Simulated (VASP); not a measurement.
# Li4Ge7S16 in VASP: single point with PBE+D3(BJ)

Aim: the single point of Li4Ge7S16 with PBE+D3(BJ).

Program: VASP 6.6.1. These are calculated values, not measurements. Logs are shortened: lines on timing, memory, paths and dates and some standing lists are left out, and cuts for length are marked.

## Step 1: The cell of the first run

The cell holds a disordered packing, 27 atoms: a = 7.706 Å, b = 9.051 Å, c = 9.050 Å, α = 101.61°, β = 95.91°, γ = 87.26°.

## Step 2: Single point, PBE+D3(BJ)

INCAR

```
PREC = Accurate ; ENCUT = 520
EDIFF = 1E-6 ; ISMEAR = -1
SIGMA = 0.05 ; LREAL = Auto
LASPH = True ; NELM = 60
ALGO = Normal ; ISIF = 2
LWAVE = False ; LCHARG = False
GGA = PE ; IVDW = 12
ISYM = 0 ; NBANDS = 122
```

KPOINTS

```
regular mesh
0
Gamma
  2 2 2
```

POSCAR

```
Li4Ge7S16
1.0
    7.6919868049      0.1768343806     -0.4209896220
    0.1768343806      9.0030068832     -0.9114333357
   -0.4209896220     -0.9114333357      8.9939022562
Ge Li S
7 4 16
Direct
    0.6172163828      0.1614553096      0.9156858867
    0.2639129936      0.4705224032     -0.0788516240
    0.4725978190      0.7773189205      0.7760175090
    0.8556034080      0.6514887172      0.0764004131
    0.4906611962      0.6636758751      0.3308771475
    0.1701768025      0.9645428158      0.3306333544
    0.9584717743      0.1763001580      0.6320759257
    0.6854350347      0.4809722941      0.6866106698
    0.4442655654      0.2817632583      0.2941982477
    0.1487776160      0.0383452036      0.9912889674
    0.8718648638      0.3001009302      0.2692883072
    0.8776797514      0.0770335588      0.8248636126
    0.7526429717      0.2789052566      0.5021485651
    0.1629293925      0.1844650818      0.2621708146
    0.6453685240      0.1333911798      0.1453271283
    0.7511120038      0.7242564013      0.8484892980
    0.4584919557      0.9042991189      0.3200391960
    0.7727142426      0.5960291220      0.2931854085
    0.2130682672      0.3049071479      0.6863430834
    0.9837953148      0.8733014563      0.1284479134
    0.0449509209     -0.0650850684      0.5315466177
    0.9728478344      0.4328573407     -0.0354652441
    0.4264965820      0.6056765599      0.5524134131
    0.3967293009      1.0198719957      0.7678312364
    0.2936767381      0.5056271938      0.1976184523
    0.2631608440      0.7200706451      0.9035914834
    0.5641578996      0.4067361242      0.8971932167
```

Potentials or basis: VASP PAW PBE potentials, release 64 (Ge_d, Li_sv, S).

The run is started by

```sh
cat potpaw_PBE.64/Ge_d/POTCAR potpaw_PBE.64/Li_sv/POTCAR potpaw_PBE.64/S/POTCAR > POTCAR
mpirun -np 1 vasp_std > vasp.out
```

OUTCAR:

```text
PREC = Accurate
   ENCUT = 520
   EDIFF = 1E-6
   ISMEAR = -1
   LREAL = Auto
   LASPH = True
   NELM = 60
   ISIF = 2
   GGA = PE
   IVDW = 12
   ISYM = 0
 IVDW          = 12

 ion  position               nearest neighbor table
   1  0.617  0.161  0.916-  15 2.13  27 2.27  12 2.29  24 2.32
   2  0.264  0.471  0.921-  26 2.30  19 2.35  22 2.37  27 2.38  25 2.45
   3  0.473  0.777  0.776-  26 2.22  16 2.24  24 2.26  23 2.30
   4  0.856  0.651  0.076-  20 2.22  22 2.23  18 2.28  16 2.34
   5  0.491  0.664  0.331-  17 2.20  25 2.22  18 2.27  23 2.28
   6  0.170  0.965  0.331-  14 2.20  21 2.21  20 2.25  17 2.27
   7  0.958  0.176  0.632-  13 2.16  12 2.27  21 2.29  19 2.29
   8  0.685  0.481  0.687-  13 2.29  27 2.43  16 2.43  23 2.56
   9  0.444  0.282  0.294-  14 2.35  15 2.35  25 2.55
  10  0.149  0.038  0.991-  12 2.50  14 2.53  20 2.58
  11  0.872  0.300  0.269-  15 2.40  13 2.43  14 2.43
  12  0.878  0.077  0.825-   7 2.27   1 2.29  10 2.50
  13  0.753  0.279  0.502-   7 2.16   8 2.29  11 2.43
  14  0.163  0.184  0.262-   6 2.20   9 2.35  11 2.43  10 2.53
  15  0.645  0.133  0.145-   1 2.13   9 2.35  11 2.40
  16  0.751  0.724  0.848-   3 2.24   4 2.34   8 2.43
  17  0.458  0.904  0.320-   5 2.20   6 2.27
  18  0.773  0.596  0.293-   5 2.27   4 2.28
  19  0.213  0.305  0.686-   7 2.29   2 2.35
  20  0.984  0.873  0.128-   4 2.22   6 2.25  10 2.58
  21  0.045  0.935  0.532-   6 2.21   7 2.29
  22  0.973  0.433  0.965-   4 2.23   2 2.37
  23  0.426  0.606  0.552-   5 2.28   3 2.30   8 2.56
  24  0.397  0.020  0.768-   3 2.26   1 2.32
  25  0.294  0.506  0.198-   5 2.22   2 2.45   9 2.55
  26  0.263  0.720  0.904-   3 2.22   2 2.30
  27  0.564  0.407  0.897-   1 2.27   2 2.38   8 2.43

IMPORTANT INFORMATION: All symmetrisations will be switched off!
NOSYMM: (Re-)initialisation of all symmetry stuff for point group C_1.

----------------------------------------------------------------------------------------

                                     Primitive cell

  volume of cell :     614.7058

  direct lattice vectors                    reciprocal lattice vectors
     7.691986805  0.176834381 -0.420989622     0.130373665 -0.001963097  0.005903636
     0.176834381  9.003006883 -0.911433336    -0.001963097  0.112254905  0.011283914
    -0.420989622 -0.911433336  8.993902256     0.005903636  0.011283914  0.112606283

  length of vectors
     7.705528124  9.050752127  9.049763576     0.130522026  0.112837689  0.113324113

  position of ions in fractional coordinates (direct lattice)
     0.617216383  0.161455310  0.915685887
     0.263912994  0.470522403  0.921148376
     0.472597819  0.777318921  0.776017509
     0.855603408  0.651488717  0.076400413
     0.490661196  0.663675875  0.330877147
     0.170176803  0.964542816  0.330633354
[... 19 lines left out ...]
     0.263160844  0.720070645  0.903591483
     0.564157900  0.406736124  0.897193217

  ion indices of the primitive-cell ions
   primitive index   ion index
                 1           1
                 2           2
                 3           3
                 4           4
                 5           5
                 6           6
[... 19 lines left out ...]
                26          26
                27          27

----------------------------------------------------------------------------------------

 KPOINTS: regular mesh

Automatic generation of k-mesh.
 Grid dimensions read from file:
 generate k-points for:    2    2    2

 Generating k-lattice:

  Cartesian coordinates                     Fractional coordinates (reciprocal lattice)
     0.065186833 -0.000981548  0.002951818     0.500000000  0.000000000  0.000000000
    -0.000981548  0.056127452  0.005641957     0.000000000  0.500000000  0.000000000
     0.002951818  0.005641957  0.056303142     0.000000000  0.000000000  0.500000000

  Length of vectors
     0.065261013  0.056418844  0.056662057

  Shift w.r.t. Gamma in fractional coordinates (k-lattice)
     0.000000000  0.000000000  0.000000000

 Subroutine IBZKPT returns following result:
 ===========================================

 Found      8 irreducible k-points:

 Following reciprocal coordinates:
            Coordinates               Weight
  0.000000  0.000000  0.000000      1.000000
  0.500000  0.000000  0.000000      1.000000
  0.000000  0.500000  0.000000      1.000000
  0.500000  0.500000  0.000000      1.000000
  0.000000 -0.000000  0.500000      1.000000
  0.500000 -0.000000  0.500000      1.000000
  0.000000  0.500000  0.500000      1.000000
  0.500000  0.500000  0.500000      1.000000
   k-points           NKPTS =      8   k-points in BZ     NKDIM =      8   number of bands    NBANDS=    122
   number of dos      NEDOS =    301   number of ions     NIONS =     27
   total plane-waves  NPLWV = 294000
   dimension x,y,z NGX =    60 NGY =   70 NGZ =   70
   dimension x,y,z NGXF=   120 NGYF=  140 NGZF=  140
   ions per type =               7   4  16
   NGX,Y,Z   is equivalent  to a cutoff of  12.94, 12.86, 12.86 a.u.
   NGXF,Y,Z  is equivalent  to a cutoff of  25.89, 25.72, 25.72 a.u.
 SYSTEM =  unknown system
   PREC   = accura    normal or accurate (medium, high low for compatibility)
   ISTART =      0    job   : 0-new  1-cont  2-samecut
   ICHARG =      2    charge: 1-file 2-atom 10-const
   ISPIN  =      1    spin polarized calculation?
   LNONCOLLINEAR =      F non collinear calculations
   LSORBIT =      F    spin-orbit coupling
   LASPH  =      T    aspherical Exc in radial PAW
   ENCUT  =  520.0 eV  38.22 Ry    6.18 a.u.  14.33 16.83 16.83*2*pi/ulx,y,z
   NELM   =     60;   NELMIN=  2; NELMDL= -5     # of ELM steps
   EDIFF  = 0.1E-05   stopping-criterion for ELM
   LREAL  =      T    real-space projection
   EDIFFG = 0.1E-04   stopping-criterion for IOM
   NSW    =      0    number of steps for IOM
   IBRION =     -1    ionic relax: 0-MD 1-quasi-New 2-CG
   NFREE  =      0    steps in history (QN), initial steepest desc. (CG)
   ISIF   =      2    stress and relaxation
   ISYM   =      0    0-nonsym 1-usesym 2-fastsym
   POTIM  = 0.5000    time-step for ionic-motion
   TEBEG  =    0.0;   TEEND  =   0.0 temperature during run
   PSTRESS=    0.0 pullay stress
   NELECT =     206.0000    total number of electrons
   NUPDOWN=      -1.0000    fix difference up-down
   EMIN   =  10.00;   EMAX   =-10.00  energy-range for DOS
   EFERMI =   0.00;   METHOD = LEGACY
   ISMEAR =    -1;   SIGMA  =   0.05  broadening in eV -4-tet -1-fermi 0-gaus
   EFERMI_NEDOS =   21; number of points for ismear=-14 and -15
   IALGO  =     38    algorithm
   IMIX   =      4    mixing-type and parameters
     AMIX     =   0.40;   BMIX     =  1.00
     AMIX_MAG =   1.60;   BMIX_MAG =  1.00
  volume/ion in A,a.u.               =      22.77       153.64
  Fermi-wavevector in a.u.,A,eV,Ry     =   1.137125  2.148854 17.593051  1.293053
  Thomas-Fermi vector in A             =   2.273830
   LORBIT       =      0    0 simple, 1 ext, 2 COOP (PROOUT), +10 PAW based schemes
   GGA     = PE    functional components
   LHFCALC =     F    Hartree Fock is set to
   AEXX    =    0.0000 exact exchange contribution
   IVDW    =    12    specifies the selected vdW correction
   LEPSILON=     F    determine dielectric tensor
   LRPA    =     F    only Hartree local field effects (RPA)
 non-spin polarized calculation
  energy-cutoff  :      520.00
  volume of cell :      614.71
 maximum number of plane-waves:     16576
 NGX is ok and might be reduce to    60
   NGX = 29   NGY = 33   NGZ = 33

 number of electron     206.0000002 magnetization

 Free energy of the ion-electron system (eV)
  ---------------------------------------------------
  ext. energy  EPLUGINS =         0.00000000
  ---------------------------------------------------
  free energy    TOTEN  =      -117.21482460 eV

  energy without entropy =     -117.21481635  energy(sigma->0) =     -117.21482047

 E-fermi :   2.8805     XC(G=0):  -8.6174

 val. band max:        2.2703171529   @ k =   0.5000  -0.0000   0.5000
 cond. band min:       3.4505900940   @ k =   0.0000   0.0000   0.0000
 fundamental gap:      1.1802729412
 Fermi energy:         2.8805140527

 k-point     1 :       0.0000    0.0000    0.0000
  band No.  band energies     occupation
      1     -43.1161      2.00000
      2     -42.4194      2.00000
      3     -42.1753      2.00000
      4     -42.1217      2.00000
      5     -22.6392      2.00000
      6     -22.6311      2.00000
[... 107 lines left out ...]
    114       6.1302      0.00000
    115       6.4903      0.00000

 k-point     2 :       0.5000    0.0000    0.0000
  band No.  band energies     occupation
      1     -43.1161      2.00000
      2     -42.4194      2.00000
      3     -42.1753      2.00000
      4     -42.1217      2.00000
      5     -22.6392      2.00000
      6     -22.6311      2.00000
[... 107 lines left out ...]
    114       6.3959      0.00000
    115       6.5328      0.00000

 k-point     3 :       0.0000    0.5000    0.0000
  band No.  band energies     occupation
      1     -43.1161      2.00000
      2     -42.4194      2.00000
      3     -42.1753      2.00000
      4     -42.1217      2.00000
      5     -22.6392      2.00000
      6     -22.6311      2.00000
[... 107 lines left out ...]
    114       6.2939      0.00000
    115       6.5509      0.00000

 k-point     4 :       0.5000    0.5000    0.0000
  band No.  band energies     occupation
      1     -43.1161      2.00000
      2     -42.4194      2.00000
      3     -42.1753      2.00000
      4     -42.1217      2.00000
      5     -22.6392      2.00000
      6     -22.6311      2.00000
[... 107 lines left out ...]
    114       6.2953      0.00000
    115       6.3594      0.00000

 k-point     5 :       0.0000   -0.0000    0.5000
  band No.  band energies     occupation
      1     -43.1161      2.00000
      2     -42.4194      2.00000
      3     -42.1753      2.00000
      4     -42.1217      2.00000
      5     -22.6392      2.00000
      6     -22.6311      2.00000
[... 107 lines left out ...]
    114       6.4236      0.00000
    115       6.5238      0.00000

 k-point     6 :       0.5000   -0.0000    0.5000
  band No.  band energies     occupation
      1     -43.1161      2.00000
      2     -42.4194      2.00000
      3     -42.1753      2.00000
      4     -42.1217      2.00000
      5     -22.6392      2.00000
      6     -22.6311      2.00000
[... 107 lines left out ...]
    114       6.3163      0.00000
    115       6.4230      0.00000

 k-point     7 :       0.0000    0.5000    0.5000
  band No.  band energies     occupation
      1     -43.1161      2.00000
      2     -42.4194      2.00000
      3     -42.1753      2.00000
      4     -42.1217      2.00000
      5     -22.6392      2.00000
      6     -22.6311      2.00000
[... 107 lines left out ...]
    114       6.2829      0.00000
    115       6.5599      0.00000

 k-point     8 :       0.5000    0.5000    0.5000
  band No.  band energies     occupation
      1     -43.1161      2.00000
      2     -42.4194      2.00000
      3     -42.1753      2.00000
      4     -42.1217      2.00000
      5     -22.6392      2.00000
      6     -22.6311      2.00000
[... 107 lines left out ...]
    114       6.2515      0.00000
    115       6.5126      0.00000
 [bands above 115 left out]

------------------------ aborting loop because EDIFF is reached ----------------------------------------

 Edisp (eV)   -6.65355

 E8    (eV) :    -2.5931

  FORCE on cell =-STRESS in cart. coord.  units (eV):
  Direction    XX          YY          ZZ          XY          YZ          ZX
  --------------------------------------------------------------------------------------
  -------------------------------------------------------------------------------------
  Total      -0.92269    -0.73329    -0.61570     0.09116    -0.16349    -0.11524
  in kB      -2.40491    -1.91127    -1.60476     0.23761    -0.42611    -0.30036
  external pressure =       -1.97 kB  Pullay stress =        0.00 kB

 VOLUME and BASIS-vectors are now :
 -----------------------------------------------------------------------------
  energy-cutoff  :      520.00
  volume of cell :      614.71
      direct lattice vectors                 reciprocal lattice vectors
     7.691986805  0.176834381 -0.420989622     0.130373665 -0.001963097  0.005903636
     0.176834381  9.003006883 -0.911433336    -0.001963097  0.112254905  0.011283914
    -0.420989622 -0.911433336  8.993902256     0.005903636  0.011283914  0.112606283

 POSITION                                       TOTAL-FORCE (eV/Angst)
 -----------------------------------------------------------------------------------
      4.39068      0.72814      7.82859         0.001491      0.003189      0.038557
      1.72543      3.44322      7.74476         0.002901      0.011790     -0.012315
      3.44598      6.37449      6.07199        -0.005513     -0.011069     -0.009151
      6.66433      5.94702     -0.26685         0.007337     -0.009348     -0.002551
      3.75222      5.76027      2.16442        -0.015297      0.010437      0.006073
      1.34037      8.41253      2.02292        -0.011421      0.012691     -0.013550
[... 19 lines left out ...]
      1.77116      5.70577      7.35973         0.027287     -0.027910     -0.026451
      4.03371      2.94388      7.46105         0.006689     -0.016956      0.005522
 -----------------------------------------------------------------------------------
    total drift:                               -0.003582     -0.006363      0.000532

  FREE ENERGIE OF THE ION-ELECTRON SYSTEM (eV)
  ---------------------------------------------------
  free  energy   TOTEN  =      -123.8683697376 eV

  energy  without entropy=     -123.8683614875  energy(sigma->0) =     -123.86836561
```

Run time: 17 min. Hardware: 1 thread of Intel Xeon Platinum 8375C at 2.90GHz (Ice Lake), shared host; peak memory 0.81 GiB.

Results:

```yaml
Free_energy: -123.8684 eV
Largest_force: 0.072 eV/Å
Band_gap_on_the_k_mesh: 1.18 eV
Dispersion_energy_per_atom: -0.246 eV
```

Forces on the atoms (eV/Å):
```
Ge   0.001  0.003  0.039
Ge   0.003  0.012 -0.012
Ge  -0.006 -0.011 -0.009
Ge   0.007 -0.009 -0.003
Ge  -0.015  0.010  0.006
Ge  -0.011  0.013 -0.014
Ge  -0.008  0.034 -0.024
Li  -0.001 -0.019 -0.009
Li   0.000  0.007 -0.008
Li   0.001  0.007  0.003
Li  -0.007 -0.004  0.003
S   -0.018  0.017 -0.021
S    0.039 -0.022  0.056
S    0.007 -0.019  0.006
S   -0.018  0.013 -0.057
S   -0.040  0.011  0.025
S   -0.028 -0.036  0.017
S   -0.016  0.008 -0.014
S   -0.035 -0.003  0.011
S    0.021 -0.020  0.017
S    0.008  0.004 -0.030
S   -0.010  0.044  0.011
S    0.005  0.009 -0.005
S    0.053 -0.015  0.022
S    0.031  0.012  0.010
S    0.027 -0.028 -0.026
S    0.007 -0.017  0.006
```

Caveat: the cutoff is under 1.25 times the usual one of these potentials, so pressure, stress and relaxed cells hold a basis-set (Pulay) error.
